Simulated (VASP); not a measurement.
# Os3Rh (Pm-3m) in VASP: notebook, part 2 of 2

VASP 6.6.1. The steps go on from the part before.

**3. Single point, PBEsol**

This run uses another cell than the first one, of 14.07 Å³/atom.

INCAR reads:

```
PREC     = Accurate       # precision mode
ENCUT    = 600            # plane-wave cutoff, eV
EDIFF    = 1E-6           # SCF threshold, eV
ISMEAR   = -1             # smearing method
SIGMA    = 0.05           # smearing width, eV
LREAL    = F              # projectors in reciprocal space
LASPH    = T              # aspherical terms in the spheres
NELM     = 120            # most SCF steps
ALGO     = Normal         # electronic algorithm
ISIF     = 2              # what is computed and relaxed
LWAVE    = F              # write WAVECAR
LCHARG   = T              # write CHGCAR
GGA      = PS             # functional
LELF     = T              # ELF
LVHAR    = T            
NBANDS   = 28             # bands
GGA_COMPAT= F
```

KPOINTS reads:

```
regular mesh
0
Gamma
  6 6 6
```

POSCAR reads:

```
Os3Rh
1.0
    3.8325764282      0.0000000000      0.0000000000
    0.0000000000      3.8325764282      0.0000000000
    0.0000000000      0.0000000000      3.8325764282
Rh Os
1 3
Direct
    0.0000000000      0.0000000000      0.0000000000
    0.0000000000      0.5000000000      0.5000000000
    0.5000000000      0.0000000000      0.5000000000
    0.5000000000      0.5000000000      0.0000000000
```

Potentials or basis: VASP PAW PBE potentials, release 64 (Rh_pv, Os).

Started as:

```
> cat potpaw_PBE.64/Rh_pv/POTCAR potpaw_PBE.64/Os/POTCAR > POTCAR
> mpirun -np 1 vasp_std > vasp.out
```

OUTCAR:

```text
PREC = Accurate
   ENCUT = 600
   EDIFF = 1E-6
   ISMEAR = -1
   LREAL = F
   LASPH = T
   NELM = 120
   ISIF = 2
   GGA = PS

 ion  position               nearest neighbor table
   1  0.000  0.000  0.000-   2 2.71   3 2.71   4 2.71   2 2.71   3 2.71   2 2.71   4 2.71   2 2.71
                             3 2.71   4 2.71   3 2.71   4 2.71
   2  0.000  0.500  0.500-   1 2.71   3 2.71   4 2.71   1 2.71   4 2.71   1 2.71   3 2.71   1 2.71
                             3 2.71   4 2.71   4 2.71   3 2.71
   3  0.500  0.000  0.500-   1 2.71   2 2.71   4 2.71   1 2.71   4 2.71   2 2.71   4 2.71   4 2.71
                             1 2.71   2 2.71   1 2.71   2 2.71
   4  0.500  0.500  0.000-   1 2.71   2 2.71   3 2.71   2 2.71   3 2.71   1 2.71   3 2.71   3 2.71
                             1 2.71   2 2.71   2 2.71   1 2.71

  LATTYP: Found a simple cubic cell.
 ALAT       =     3.8325764282

  Lattice vectors:

 A1 = (   3.8325764282,   0.0000000000,   0.0000000000)
 A2 = (   0.0000000000,   3.8325764282,   0.0000000000)
 A3 = (   0.0000000000,   0.0000000000,   3.8325764282)

Analysis of symmetry for initial positions (statically):
=====================================================================
[... 173 lines left out ...]
 val. band max:        9.6790983735   @ k =   0.5000   0.5000   0.0000
 cond. band min:       9.8290485360   @ k =   0.5000   0.1667   0.1667
 fundamental gap:      0.1499501625
 Fermi energy:         9.8251924534

 k-point     1 :       0.0000    0.0000    0.0000
  band No.  band energies     occupation
      1     -37.2231      2.00000
      2     -37.2231      2.00000
      3     -37.2231      2.00000
      4      -0.5154      2.00000
      5       2.3783      2.00000
      6       2.5248      2.00000
[... 609 lines left out ...]
     27      12.1941      0.00000
     28      18.0476      0.00000

------------------------ aborting loop because EDIFF is reached ----------------------------------------

  FORCE on cell =-STRESS in cart. coord.  units (eV):
  Direction    XX          YY          ZZ          XY          YZ          ZX
  --------------------------------------------------------------------------------------
  -------------------------------------------------------------------------------------
  Total       -2.5243624     -2.5243624     -2.5243624     -0.0000000      0.0000000     -0.0000000
  in kB      -71.8438858    -71.8438858    -71.8438858     -0.0000000      0.0000000     -0.0000000
  external PRESSURE =     -71.8438858 kB  Pullay stress =       0.0000000 kB

 VOLUME and BASIS-vectors are now :
 -----------------------------------------------------------------------------
  energy-cutoff  :      600.00
  volume of cell :       56.30
      direct lattice vectors                 reciprocal lattice vectors
     3.832576428  0.000000000  0.000000000     0.260921085  0.000000000  0.000000000
     0.000000000  3.832576428  0.000000000     0.000000000  0.260921085  0.000000000
     0.000000000  0.000000000  3.832576428     0.000000000  0.000000000  0.260921085

 POSITION                                       TOTAL-FORCE (eV/Angst)
 -----------------------------------------------------------------------------------
      0.00000      0.00000      0.00000         0.000000      0.000000      0.000000
      0.00000      1.91629      1.91629         0.000000      0.000000      0.000000
      1.91629      0.00000      1.91629         0.000000      0.000000      0.000000
      1.91629      1.91629      0.00000         0.000000      0.000000      0.000000
 -----------------------------------------------------------------------------------
    total drift:                                0.000000     -0.000000     -0.000000

  FREE ENERGIE OF THE ION-ELECTRON SYSTEM (eV)
  ---------------------------------------------------
  free  energy   TOTEN  =       -44.3800799872 eV

  energy  without entropy=      -44.3587836694  energy(sigma->0) =      -44.36943183
```

OSZICAR:

```text
N       E                     dE             d eps       ncg     rms          rms(c)
DAV:   1     0.395089595341E+03    0.39509E+03   -0.21719E+04  1144   0.156E+03
DAV:   2    -0.244231726329E+02   -0.41951E+03   -0.40266E+03  1124   0.507E+02
DAV:   3    -0.466747719786E+02   -0.22252E+02   -0.20477E+02  1292   0.104E+02
DAV:   4    -0.473875757289E+02   -0.71280E+00   -0.70803E+00  1236   0.192E+01
DAV:   5    -0.474003039254E+02   -0.12728E-01   -0.12719E-01  1364   0.223E+00    0.304E+01
DAV:   6    -0.449333740084E+02    0.24669E+01   -0.37123E+00  1224   0.140E+01    0.128E+01
DAV:   7    -0.446135101727E+02    0.31986E+00   -0.22337E+00  1556   0.111E+01    0.387E+00
DAV:   8    -0.443965749771E+02    0.21694E+00   -0.99139E-01  1300   0.801E+00    0.133E+00
DAV:   9    -0.443834190577E+02    0.13156E-01   -0.29883E-02  1240   0.139E+00    0.434E-01
DAV:  10    -0.443801501119E+02    0.32689E-02   -0.33463E-03  1236   0.526E-01    0.108E-01
DAV:  11    -0.443800749810E+02    0.75131E-04   -0.11091E-04  1280   0.103E-01    0.449E-02
DAV:  12    -0.443800806916E+02   -0.57106E-05   -0.21938E-05  1264   0.275E-02    0.888E-03
DAV:  13    -0.443800799872E+02    0.70443E-06   -0.10972E-06   776   0.959E-03
   1 F= -.44380080E+02 E0= -.44369432E+02  d E =-.212963E-01
```

It took 43 s on 1 thread of Intel Xeon 8481C, shared host; peak memory 0.19 GiB.

What came out:

```yaml
Free_energy: -44.3801 eV
Pressure: -7.2 GPa
Band_gap_on_the_k_mesh: zero (an odd number of electrons rules out a gap without spin polarisation)
```

Caveat: the cell stands under tension; the PAW data sets were made with another functional, which shifts forces and pressure a little; spin-orbit coupling is left out, which moves the levels of the heavy elements.

**4. Single point, PBEsol**

This run uses another cell than the first one, of 13.80 Å³/atom.

INCAR reads:

```
PREC = Accurate
ENCUT = 600
EDIFF = 1E-6
ISMEAR = -1
SIGMA = 0.05
LREAL = F
LASPH = T
NELM = 120
ALGO = Normal
ISIF = 2
LWAVE = F
LCHARG = F
GGA = PS
NBANDS = 28
GGA_COMPAT = F
```

KPOINTS reads:

```
Automatic mesh
0
Gamma
  6 6 6
```

POSCAR reads:

```
Os3Rh
1.0
    3.8073613796      0.0000000000      0.0000000000
    0.0000000000      3.8073613796      0.0000000000
    0.0000000000      0.0000000000      3.8073613796
Rh Os
1 3
Direct
    0.0000000000      0.0000000000      0.0000000000
    0.0000000000      0.5000000000      0.5000000000
    0.5000000000      0.0000000000      0.5000000000
    0.5000000000      0.5000000000      0.0000000000
```

Started as:

```
> cat potpaw_PBE.64/Rh_pv/POTCAR potpaw_PBE.64/Os/POTCAR > POTCAR
> mpirun -np 1 vasp_std > vasp.out
```

Wall time 30 s (1 thread of Intel Xeon 8481C, shared host); peak memory 0.19 GiB.

The run converged. Its results:

| Property | Result |
| --- | --- |
| Free energy | -44.4032 eV |
| Pressure | 0.5 GPa |
| Band gap on the k mesh | zero (an odd number of electrons rules out a gap without spin polarisation) |

Levels at points of the mesh, in eV from the Fermi level:
```csv
k point,band 15,band 16,band 17,band 18,band 19,band 20,band 21,band 22,band 23,band 24
"(0.00, 0.00, 0.00)",-0.62,1.59,1.59,1.76,1.76,1.76,2.37,2.37,2.37,2.44
"(0.50, 0.00, 0.00)",-2.23,-1.50,-1.50,-1.30,-0.83,-0.83,-0.79,0.05,1.09,1.72
"(0.50, 0.50, 0.00)",-3.98,-2.50,-1.55,-1.55,-1.48,-1.02,-1.02,-0.27,-0.16,2.87
"(0.50, 0.50, 0.50)",-3.26,-0.33,-0.18,-0.18,-0.18,1.32,1.32,1.32,1.55,1.55
```

Caveat: the PAW data sets were made with another functional, which shifts forces and pressure a little; spin-orbit coupling is left out, which moves the levels of the heavy elements.

**5. The runs side by side**

| task | cell | gap on the mesh (eV) | pressure (GPa) |
| --- | --- | --- | --- |
| relaxation of cell and atoms | relaxed from a = 4.020 Å, 4 atoms | - | 0.0 |
| single point | a = 3.833 Å, 4 atoms | none | -7.2 |
| single point | a = 3.807 Å, 4 atoms | none | 0.5 |

Alike in all rows: level PBEsol; potentials or basis VASP PAW PBE potentials, release 64 (Rh_pv, Os); no spin polarisation; k mesh 6 × 6 × 6; cutoff (eV) 600; smearing fermi-dirac 0.05 eV.

Caveats: the PAW data sets were made with another functional, which shifts forces and pressure a little; spin-orbit coupling is left out, which moves the levels of the heavy elements; the highest band is partly filled, so the run has too few bands (at least some runs); the cell stands under tension (at least some runs).

Total energies depend on the potentials used, so only differences within one code and one set of settings carry meaning.

The gap in the log of VASP goes by the Fermi energy; the results here count the filled bands.